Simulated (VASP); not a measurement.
# Band edges against the vacuum: CdSe(110), part 3 of 3

Aim: ionisation energy and electron affinity of CdSe(110), from a slab and a bulk run lined up through core potentials. The cell is generated by rule, not measured, and may not be a known phase.

VASP 6.6.1, plane waves and PAW; the level of theory is named at each step.

So far, gap on the k-mesh (eV): step 3 (band edges of the bulk) 0.476.

### 5. Vacuum level and density of states

Level of this step: PBEsol; plane waves and PAW (Cd, Se) (VASP).

A static run writes the electrostatic potential without exchange and correlation (LVHAR), which is flat in the vacuum and gives the level to count from. The dipole correction cancels the field that unlike faces would set up across the vacuum.

File INCAR:

```
SYSTEM = CdSe
PREC = Normal
ENCUT = 320
EDIFF = 1E-06
NELM = 120
ISMEAR = 0
SIGMA = 0.03
LREAL = Auto
ALGO = Fast
GGA = PS
NBANDS = 100
LORBIT = 11
LWAVE = .FALSE.
LCHARG = .TRUE.
KPAR = 2
LASPH = .TRUE.
IDIPOL = 3
LDIPOL = .TRUE.
DIPOL = 0.5 0.5 0.5
LVHAR = .TRUE.
LVACPOTAV = .TRUE.
NEDOS = 1500
```

File POSCAR:

```
CdSe
1.0
    4.3020670905      0.0000000000      0.0000000000
    0.0000000000      6.0840416256      0.0000000000
    0.0000000000      0.0000000000     33.2082683619
Cd Se
9 9
Direct
    0.0000000000      0.0578769791      0.2556968074
    0.5000000000      0.4836702515      0.3004565769
    0.0000000000      0.9919879574      0.3713319479
    0.5000000000      0.4903388663      0.4337398393
    0.0000000000      0.9961144008      0.5000000000
    0.5000000000      0.4903388663      0.5662601607
    0.0000000000      0.9919879574      0.6286680521
    0.5000000000      0.4836702515      0.6995434231
    0.0000000000      0.0578769791      0.7443031926
    0.0000000000      0.7355928991      0.3065265469
    0.5000000000      0.2575869450      0.2334879520
    0.0000000000      0.7419019354      0.4355909126
    0.5000000000      0.2445602395      0.3682238627
    0.0000000000      0.7419019354      0.5644090874
    0.5000000000      0.2468534527      0.5000000000
    0.0000000000      0.7355928991      0.6934734531
    0.5000000000      0.2445602395      0.6317761373
    0.5000000000      0.2575869450      0.7665120480
```

File KPOINTS:

```
Automatic mesh
0
Gamma
6 4 1
0 0 0
```

File KPOINTS_OPT:

```
Line mode
14
Line-mode
Reciprocal
  0.00000000   0.00000000   0.00000000 GAMMA
  0.50000000   0.00000000   0.00000000 X

  0.50000000   0.00000000   0.00000000 X
  0.50000000   0.50000000   0.00000000 S

  0.50000000   0.50000000   0.00000000 S
  0.00000000   0.50000000   0.00000000 Y

  0.00000000   0.50000000   0.00000000 Y
  0.00000000   0.00000000   0.00000000 GAMMA

  0.00000000   0.00000000   0.00000000 GAMMA
  0.50000000   0.50000000   0.00000000 S
```

PAW data sets: Cd and Se (PBE family, release 64).

The run is started by

```
$ mpirun -np 4 vasp_std
```

Log:

```text
[banner, memory and clock lines left out]
running    4 mpi-ranks, on    1 nodes
 distrk:  each k-point on    2 cores,    2 groups
 distr:  one band on    1 cores,    2 groups

 POSCAR found type information on POSCAR CdSe
 POSCAR found :  2 types and      18 ions
 [... a notice as in an earlier step ...]

 LDA part: xc-table for (Slater+PW92), standard interpolation
 POSCAR, INCAR and KPOINTS ok, starting setup
 FFT: planning ... GRIDC
 FFT: planning ... GRID_SOFT
 FFT: planning ... GRID
 WAVECAR not read
 entering main loop
       N       E                     dE             d eps       ncg     rms          rms(c)
DAV:   1     0.940628710535E+03    0.94063E+03   -0.54895E+04  2520   0.925E+02
DAV:   2     0.194176389382E+02   -0.92121E+03   -0.89457E+03  2816   0.273E+02
DAV:   3    -0.560871157031E+02   -0.75505E+02   -0.74730E+02  2700   0.727E+01
DAV:   4    -0.581773869860E+02   -0.20903E+01   -0.20808E+01  2736   0.113E+01
DAV:   5    -0.582276619316E+02   -0.50275E-01   -0.50237E-01  2736   0.157E+00    0.181E+01
RMM:   6    -0.547184040778E+02    0.35093E+01   -0.76643E+00  2433   0.750E+00    0.150E+01
RMM:   7    -0.545462075295E+02    0.17220E+00   -0.36502E+00  2502   0.354E+00    0.352E+00
RMM:   8    -0.544780922771E+02    0.68115E-01   -0.23008E-01  2613   0.120E+00    0.118E+00
RMM:   9    -0.544751275078E+02    0.29648E-02   -0.79799E-02  2689   0.572E-01    0.612E-01
RMM:  10    -0.544752031937E+02   -0.75686E-04   -0.76961E-03  2789   0.314E-01    0.143E-01
RMM:  11    -0.544760502746E+02   -0.84708E-03   -0.20471E-03  2720   0.122E-01    0.102E-01
RMM:  12    -0.544760680312E+02   -0.17757E-04   -0.46236E-04  2814   0.479E-02    0.276E-02
RMM:  13    -0.544761403872E+02   -0.72356E-04   -0.10456E-04  2811   0.219E-02    0.175E-02
RMM:  14    -0.544761945839E+02   -0.54197E-04   -0.46218E-05  2802   0.173E-02    0.103E-02
RMM:  15    -0.544762005632E+02   -0.59793E-05   -0.99267E-06  2250   0.606E-03    0.244E-03
RMM:  16    -0.544762222249E+02   -0.21662E-04   -0.48259E-06  2189   0.431E-03    0.196E-03
RMM:  17    -0.544762283674E+02   -0.61425E-05   -0.14696E-06  1823   0.202E-03    0.157E-03
RMM:  18    -0.544762355584E+02   -0.71910E-05   -0.61542E-07  1507   0.130E-03    0.606E-04
RMM:  19    -0.544762376019E+02   -0.20435E-05   -0.23608E-07  1366   0.957E-04    0.986E-04
RMM:  20    -0.544762393950E+02   -0.17931E-05   -0.19596E-07  1186   0.850E-04    0.242E-04
RMM:  21    -0.544762400795E+02   -0.68454E-06   -0.31107E-08   702   0.604E-04
|                                                                             |
|           W    W    AA    RRRRR   N    N  II  N    N   GGGG   !!!           |
|           W    W   A  A   R    R  NN   N  II  NN   N  G    G  !!!           |
|           W    W  A    A  R    R  N N  N  II  N N  N  G       !!!           |
|           W WW W  AAAAAA  RRRRR   N  N N  II  N  N N  G  GGG   !            |
|           WW  WW  A    A  R   R   N   NN  II  N   NN  G    G                |
|           W    W  A    A  R    R  N    N  II  N    N   GGGG   !!!           |
|                                                                             |
|     Did not find any points to average over, which means that no vacuum     |
|     field-free region was found. Please increase the size of  your cell     |
|     in the dimension of the dipole correction to obtain accurate            |
|     workfunction values.                                                    |
|                                                                             |

   1 F= -.54476240E+02 E0= -.54476240E+02  d E =-.217760E-12
 Start KPOINTS_OPT (optional k-point list driver)
k-point batch [1-12\70]
       N       E                     dE             ncg
DAV:   1    -0.434005064556E+04   -0.18777E+05     2640
DAV:   2    -0.149393489409E+05   -0.10599E+05     2788
DAV:   3    -0.157585772190E+05   -0.81923E+03     2712
DAV:   4    -0.157824154830E+05   -0.23838E+02     2752
DAV:   5    -0.157830255676E+05   -0.61008E+00     2744
DAV:   6    -0.157830418832E+05   -0.16316E-01     2760
DAV:   7    -0.157830425107E+05   -0.62753E-03     2760
DAV:   8    -0.157830425388E+05   -0.28106E-04     2344
DAV:   9    -0.157830425403E+05   -0.14180E-05     1824
DAV:  10    -0.157830425404E+05   -0.11312E-06     1616
[...]
k-point batch [61-70\70]
       N       E                     dE             ncg
DAV:   1    -0.306991052680E+04   -0.28746E+05     2160
DAV:   2    -0.120392828592E+05   -0.89694E+04     2288
DAV:   3    -0.127087676654E+05   -0.66948E+03     2280
DAV:   4    -0.127269505637E+05   -0.18183E+02     2304
DAV:   5    -0.127274124034E+05   -0.46184E+00     2312
DAV:   6    -0.127274280729E+05   -0.15669E-01     2288
DAV:   7    -0.127274287494E+05   -0.67659E-03     2328
DAV:   8    -0.127274287764E+05   -0.26955E-04     1952
DAV:   9    -0.127274287778E+05   -0.13532E-05     1632
DAV:  10    -0.127274287779E+05   -0.10265E-06     1384
```

Wall time 9.9 min (4 MPI ranks of Intel Xeon Platinum 8488C (Sapphire Rapids), shared host); peak memory 1.8 GiB.

From OUTCAR (step 5):

```text
   NELECT =     162.0000    total number of electrons

 E-fermi :  -1.7427

 k-point     1 :       0.0000    0.0000    0.0000
  band No.  band energies     occupation
    ...
     77      -2.0798      2.00000
     78      -2.0606      2.00000
     79      -1.9971      2.00000
     80      -1.9341      2.00000
     81      -1.8831      2.00000
     82      -0.9859      0.00000
     83      -0.3055      0.00000
     84       0.3539      0.00000
     85       0.9636      0.00000
     86       1.1589      0.00000
    ...

  Total       -1.2321580     -0.8080002     -0.7125647      0.0000000      0.0000000      0.0000000
  in kB       -2.2712314     -1.4893833     -1.3134673      0.0000000      0.0000000      0.0000000
  external PRESSURE =      -1.6913607 kB  Pullay stress =       0.0000000 kB

 POSITION                                       TOTAL-FORCE (eV/Angst)
 -----------------------------------------------------------------------------------
      0.00000      0.35213      8.49125        -0.000000      0.011294      0.007972
      2.15103      2.94267      9.97764         0.000000      0.010775      0.005344
      0.00000      6.03530     12.33129        -0.000000     -0.001303     -0.003569
      2.15103      2.98324     14.40375        -0.000000      0.000387      0.019195
      0.00000      6.06040     16.60413        -0.000000     -0.014725      0.000000
      2.15103      2.98324     18.80452        -0.000000      0.000387     -0.019195
      0.00000      6.03530     20.87698        -0.000000     -0.001303      0.003569
      2.15103      2.94267     23.23063         0.000000      0.010775     -0.005344
      0.00000      0.35213     24.71702        -0.000000      0.011294     -0.007972
      0.00000      4.47538     10.17922        -0.000000      0.009583     -0.005979
      2.15103      1.56717      7.75373        -0.000000     -0.006083      0.002766
      0.00000      4.51376     14.46522        -0.000000     -0.011926     -0.004769
      2.15103      1.48791     12.22808        -0.000000     -0.001061      0.008668
      0.00000      4.51376     18.74305        -0.000000     -0.011926      0.004769
      2.15103      1.50187     16.60413        -0.000000     -0.008605      0.000000
      0.00000      4.47538     23.02905        -0.000000      0.009583      0.005979
      2.15103      1.48791     20.98019        -0.000000     -0.001061     -0.008668
      2.15103      1.56717     25.45454         0.000000     -0.006083     -0.002766
 -----------------------------------------------------------------------------------
    total drift:                               -0.000000      0.012515      0.000023

  FREE ENERGIE OF THE ION-ELECTRON SYSTEM (eV)
  ---------------------------------------------------
  free  energy   TOTEN  =       -54.4762400795 eV

  energy  without entropy=      -54.4762400795  energy(sigma->0) =      -54.47624008

 vacuum level on the upper side and lower side of the slab         3.757         3.757

[... 9 parts as in an earlier step ...]

[... 9 further parts left out ...]
```

Numbers from this step:

- electronic cycles: 21
- free energy (TOTEN): -54.4762 eV
- Fermi energy: -1.743 eV
- least gap on mesh and path: 0.8971 eV
- least direct gap on mesh and path: 0.8972 eV
- vacuum levels: 3.757, 3.757 eV
- ionisation potentials of the upper and lower face: 5.64, 5.64 eV
- electron affinities of the upper and lower face: 4.743, 4.743 eV

Electronic bands along the path, in eV, zero at the valence-band top; v1 is the highest filled band, c1 the lowest empty one:

| point | v4 | v3 | v2 | v1 | c1 | c2 | c3 | c4 |
| --- | --- | --- | --- | --- | --- | --- | --- | --- |
| Γ | -0.18 | -0.11 | -0.05 | 0.00 | 0.90 | 1.58 | 2.24 | 2.85 |
| 0.54 of the way | -0.84 | -0.82 | -0.67 | -0.38 | 2.49 | 2.76 | 3.07 | 3.41 |
| X | -1.24 | -0.95 | -0.93 | -0.80 | 2.57 | 2.67 | 3.31 | 3.57 |
| 0.46 of the way | -1.02 | -0.94 | -0.87 | -0.77 | 2.88 | 2.93 | 3.13 | 3.26 |
| S | -0.91 | -0.86 | -0.68 | -0.66 | 2.41 | 2.52 | 2.85 | 3.27 |
| 0.46 of the way | -0.78 | -0.73 | -0.62 | -0.59 | 2.97 | 3.01 | 3.28 | 3.43 |
| Y | -0.67 | -0.66 | -0.60 | -0.60 | 2.36 | 2.37 | 2.54 | 2.65 |
| 0.54 of the way | -0.33 | -0.28 | -0.27 | -0.27 | 1.79 | 1.94 | 2.20 | 2.54 |
| Γ | -0.18 | -0.11 | -0.05 | 0.00 | 0.90 | 1.58 | 2.24 | 2.85 |
| 0.54 of the way | -0.74 | -0.71 | -0.48 | -0.47 | 2.42 | 2.91 | 3.35 | 3.47 |
| S | -0.91 | -0.86 | -0.68 | -0.66 | 2.41 | 2.52 | 2.85 | 3.27 |

Of the projections kept (Cd, Se), the largest for each band there; the rest of the weight can lie on other orbitals:

| point | v4 | v3 | v2 | v1 | c1 | c2 | c3 | c4 |
| --- | --- | --- | --- | --- | --- | --- | --- | --- |
| Γ | Se 0.80 | Se 0.80 | Se 0.80 | Se 0.81 | Se 0.55 | Se 0.62 | Se 0.59 | Se 0.54 |
| X | Se 0.83 | Se 0.84 | Se 0.79 | Se 0.83 | Cd 0.64 | Cd 0.62 | Cd 0.64 | Cd 0.53 |
| S | Se 0.79 | Se 0.80 | Se 0.84 | Se 0.82 | Cd 0.66 | Cd 0.59 | Cd 0.61 | Cd 0.51 |
| Y | Se 0.77 | Se 0.78 | Se 0.82 | Se 0.81 | Cd 0.63 | Cd 0.62 | Cd 0.55 | Cd 0.56 |
| Γ | Se 0.80 | Se 0.80 | Se 0.80 | Se 0.81 | Se 0.55 | Se 0.62 | Se 0.59 | Se 0.54 |
| S | Se 0.79 | Se 0.80 | Se 0.84 | Se 0.82 | Cd 0.66 | Cd 0.59 | Cd 0.61 | Cd 0.51 |

The planar average of the electrostatic potential oscillates, so the rows of the table below give means over windows of 2.21 Å about each position, cut where the curve ends. Its maxima inside the range that stand out by 2 % of the span (Å: eV): 8.9: 0.640, 11.2: 2.20, 13.4: 1.88, 15.5: 2.06, 17.7: 2.06, 19.8: 1.88, 22.0: 2.20, 24.4: 0.640. Its minima: 8.1: -2.38, 10.1: -3.49, 12.3: -3.18, 14.4: -3.24, 16.6: -3.19, 18.8: -3.24, 20.9: -3.18, 23.1: -3.49, 25.1: -2.38.

Zero at the Fermi level. Table of planar average of the electrostatic potential by height; means over each step:

| height (Å) | planar average of the electrostatic potential (eV) |
| --- | --- |
| 1.10 | 5.51 |
| 3.31 | 5.51 |
| 5.53 | 5.38 |
| 7.73 | 0.135 |
| 9.95 | -1.40 |
| 12.16 | -0.792 |
| 14.37 | -0.876 |
| 16.57 | -0.805 |
| 18.79 | -0.870 |
| 21.00 | -0.796 |
| 23.21 | -1.36 |
| 25.41 | 0.0306 |
| 27.62 | 5.36 |
| 29.84 | 5.51 |
| 32.04 | 5.51 |

Density of states in the PAW spheres, an atom over height of the layer and energy from the Fermi level.

Ten even steps from '0' (0.00 states/eV) to '9' (1.42 states/eV), each cell a mean:
```
00000000000000000
00000000000000000
00000000000000000
00001001010010000
41033003230033014
91166114341166119
91266217471266219
91255115451155219
61166227472266116
31156215351265113
31145115351154113
21154114341145112
10122002120022101
11111000000011111
11010000000001011
12121111111112121
23121111111112132
12122212121222121
11445455555454411
00112212121221100
00000000000000000
00000000000000000
```
Columns: height of the layer (Å) from 7.8 to 25.5 (not evenly spaced); rows upwards: energy from the Fermi level (eV) from -4.9 to 0.5.

Valence density in the cb plane at fractional x = 0.000, with atoms of Cd and Se within 0.2 Å of it. It is the smooth field of the valence electrons, not physical close to the nuclei.

Ten steps, logarithmic in the rise over the least value, from '0' (0.0 e/Å³) to '9' (8.6 e/Å³), each cell a mean:
```
00000000000000000000246764332234899743222235
00000000000000000000123433444433677533444434
00000000000000000000011234544543344334544443
00000000000000000000000124422443222234413542
00000000000000000000000124432442111134423442
00000000000000000000000013444432100123444431
00000000000000000000000012344321000012344321
00000000000000000000000001222210000001222110
00000000000000000000000000111100000000111000
00000000000000000000000000000000000000000000
00000000000000000000001110000000000000000000
00000000000000000000112221000000111000000000
00000000000000000000134543100001122110000001
00000000000000000001257875210012355321000012
00000000000000000001369996311113688631000124
00000000000000000001368986321125899842111136
```
Columns run along c (16.0 Å, from fractional 0.00 to 0.49 of the cell), rows up along b (6.1 Å). Atoms in or near the plane, at fractional coordinates: Cd at (0.26, 0.06), Cd at (0.37, 0.99), Se at (0.31, 0.74), Se at (0.44, 0.74).

Electrostatic potential energy in the cb plane at fractional x = 0.000, with atoms of Cd and Se within 0.2 Å of it. With pseudopotentials it is smooth inside the atoms' cores, unlike the true potential.

Values in eV, 9 rows by 16 columns, each cell a mean:
```
  4   4   4   4   4   3   3  -3 -11  -6  -4  -9 -15  -6  -5  -6
  4   4   4   4   4   4   3   1  -1 -19 -30  -5  -6 -12 -33 -10
  4   4   4   4   4   4   3   3   2 -23 -31  -3   2 -14 -32 -11
  4   4   4   4   4   4   4   3   3  -7 -16   1   3  -2 -16  -1
  4   4   4   4   4   4   4   4   3   2   1   3   3   3   2   3
  4   4   4   4   4   4   4   3   2   2   3   3   3   3   3   3
  4   4   4   4   4   4   3   1  -3   0   2   2   2   2   3   2
  4   4   4   4   4   4   3  -5 -14  -6   2  -3  -8   0   3  -1
  4   4   4   4   4   4   2  -7 -16  -8   1  -9 -15  -5   2  -6
```
Columns run along c (16.0 Å, from fractional 0.00 to 0.49 of the cell; values clipped at the 3rd and 97th percentile), rows up along b (6.1 Å). Atoms in or near the plane, at fractional coordinates: Cd at (0.26, 0.06), Cd at (0.37, 0.99), Se at (0.31, 0.74), Se at (0.44, 0.74).

The map of layer states is cut here 0.5 eV above the Fermi level, so it leaves out the states above that, and it starts at -5 eV, leaving out a taller peak below that would set the scale.

The vacuum level lies 5.64 eV above the highest filled level at the upper face; both faces agree, as the slab has next to no dipole.

The program found no field-free point at its default tolerance, but its printed level agrees with the flat part of the planar average.

### 6. Lining up bulk and slab

This step: band edges against the vacuum, PBEsol; plane waves and PAW (VASP 6.6.1).

This step runs nothing: it gathers the runs above.

Numbers from this step:

- ionisation energy: 5.625 eV
- offset spread: 0.01480 eV
- bulk gap: 0.4756 eV
- slab gap: 0.8971 eV
- electron affinity: 5.150 eV
- buckling: 0.7375 Å
- tilt: 31.26 degree
- surface energy, relaxed: 0.3408 J/m²

The averaged core potentials of the four middle atoms lie -2.676 eV from those of the bulk run. The bulk valence top (0.808 eV), moved by that offset, is taken from the upper vacuum level (3.757 eV).

### 7. Summary of results

| Item | Value |
| --- | --- |
| ionisation energy | 5.63 eV |
| electron affinity | 5.15 eV |
| buckling | 0.738 Å |
| surface energy, relaxed | 0.341 J/m² |

**Reading.** The bulk valence-band top lies 5.63 eV below the vacuum of CdSe(110), and the conduction-band bottom 5.15 eV. The top layer buckles by 0.74 Å, a tilt of 31°, with Se outermost, as the anion takes the dangling-bond electrons and the cation flattens towards sp². The surface costs 0.34 J/m². The slab's least gap is 0.90 eV, against 0.48 eV in the bulk. Confinement widens it, surface states can narrow it, and the two gaps need not lie at the same wave vector; the faces' own affinities count to the slab's lowest empty state. The offsets of the four middle atoms spread by 0.01 eV; a shift common to all four would not show in it. One thickness was run. Semilocal band edges put the valence top too high and the gap too small. Spin-orbit coupling, left out here, would raise the valence top further.

[Lines on the potential files, build, host, timing and source positions are cut from VASP's logs without a mark.]

[Logs are printed without paths, hosts, clocks, repeated set-up lines and the standing remarks that a program may print on its own settings, such as how far it seeks lower states.]

[Hosts, paths, dates, database ids (printed as entryN), source tags and the programs' standing remarks are cut or masked in the printed files.]

[Runs that stopped without an error message from VASP are left out.]

[In band tables of VASP the shares of atoms and orbitals are scaled to a sum of 1 inside the atoms' spheres.]
